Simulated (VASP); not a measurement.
Here is the system:

```
Er
1.0
    3.56948     0.00000     0.00000
   -1.78474     3.09126     0.00000
    0.00000     0.00000     5.47778
Er
2
Direct
  0.33333   0.66667   0.25000
  0.66667   0.33333   0.75000
```

All values below come from PBE GGA, VASP's PBE PAW potentials (set 64) (plane waves; VASP 6.6.1). Run with 300 eV cut-off, 11×11×6 Γ-centred mesh, Fermi-Dirac smearing of 0.10 eV, potentials Er.

At this cut-off the stress carries a Pulay error, which pulls relaxed volumes low. Energy and stress use the plane-wave basis of the starting cell. The run starts ferromagnetic, without spin–orbit coupling; other magnetic orders weren't tried.

**Question.** The ions, cell shape and volume are relaxed. Give the cell that the relaxation ends in.

**Answer.** 
```
Er
1.0
    3.57564     0.00000     0.00000
   -1.78782     3.09659     0.00000
    0.00000     0.00000     5.63957
Er
2
Direct
  0.33333   0.66667   0.25000
  0.66667   0.33333   0.75000
```
Space group P6_3/mmc (194), at a tolerance of 0.03 Å. The cell ends with 5.10 μB, on the sites 2.47 2.47 μB.

**Question.** How do energy and volume change from the first to the last step?

**Answer.** The energy (σ→0) changes by +9.0 meV/atom and the volume by +3.3 %, in 17 ionic steps. A rise is possible because the relaxation follows the free energy with its smearing entropy, not the σ→0 energy. Here PBE without a Hubbard U puts the 4f states at the Fermi level, partly filled, whereas in real erbium they are localised and lie away from it. So the entropy term is large (0.43 eV per cell at the end), and the rise is no sign that the starting cell is the more stable one.

The structure comes from a computed database's Er entry; how it stands against other phases isn't given here. This run relaxes it. Symmetry was kept, so distortions that lower it aren't found. The run is one of a series of settings (EDIFFG = -0.01, IBRION = 2, ISIF = 3, NSW = 50 against the base run), some of them coarse on purpose.
